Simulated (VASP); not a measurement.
Calculation: PBEsol GGA, VASP's PBE PAW potentials (set 64) (plane waves; VASP 6.6.1).

The input files of a VASP run:

**INCAR**
```
SYSTEM = EuSe
PREC = Accurate
ENCUT = 480
EDIFF = 1E-7
NELM = 100
ALGO = Normal
LREAL = .FALSE.
LASPH = .TRUE.
ISMEAR = 0
SIGMA = 0.05
GGA = PS
LMAXMIX = 6
LWAVE = .FALSE.
LCHARG = .FALSE.
ISIF = 3
IBRION = 2
NSW = 40
EDIFFG = -0.01
PSTRESS = 150
```

KPOINTS:
```
Automatic mesh
0
Gamma
8 8 8
0 0 0
```

POSCAR:
```
EuSe
1
   -0.0000000000     2.8245266311     2.8245266311
    2.8245266311     0.0000000000     2.8245266311
    2.8245266311     2.8245266311     0.0000000000
Eu Se
1 1
Direct
  0.0000000000   0.0000000000   0.0000000000
  0.5000000000   0.5000000000   0.5000000000
```

POTCAR, in this order: Eu_2 Se (PBE.64 set). Program: vasp_std.

The 4f electrons are frozen in the core of the lanthanide potential, so 4f levels, which can set the real gap, and their magnetism are missing.

Q: Estimate the energy per atom (σ→0) and band gap (on the k-mesh).

A: 
```yaml
energy per atom (σ→0): -5.058 eV/atom
band gap (on the k-mesh): 0.81 eV
```

### OSZICAR
```
...
DAV:   7    -0.101220548624E+02   -0.11063E-01   -0.15324E-01  1065   0.279E+00    0.624E-01
DAV:   8    -0.101166106814E+02    0.54442E-02   -0.26715E-02  1024   0.121E+00    0.746E-02
DAV:   9    -0.101166756131E+02   -0.64932E-04   -0.48291E-04   816   0.190E-01    0.572E-02
DAV:  10    -0.101166937499E+02   -0.18137E-04   -0.48903E-05   845   0.653E-02    0.391E-02
DAV:  11    -0.101166930232E+02    0.72667E-06   -0.51161E-06  1049   0.230E-02    0.735E-03
DAV:  12    -0.101166932887E+02   -0.26551E-06   -0.14270E-06  1041   0.128E-02    0.340E-03
DAV:  13    -0.101166932371E+02    0.51591E-07   -0.16399E-07   593   0.434E-03
   1 F= -.58973224E+01 E0= -.58973224E+01  d E =-.589732E+01
```

The structure comes from a computed database's EuSe entry (Fm-3m); how it stands against other phases isn't given here. It was relaxed first under an external pressure of 15 GPa. F and E0 in the last line of OSZICAR include the pressure–volume term, so they are enthalpies per cell, unlike the energy per atom above.
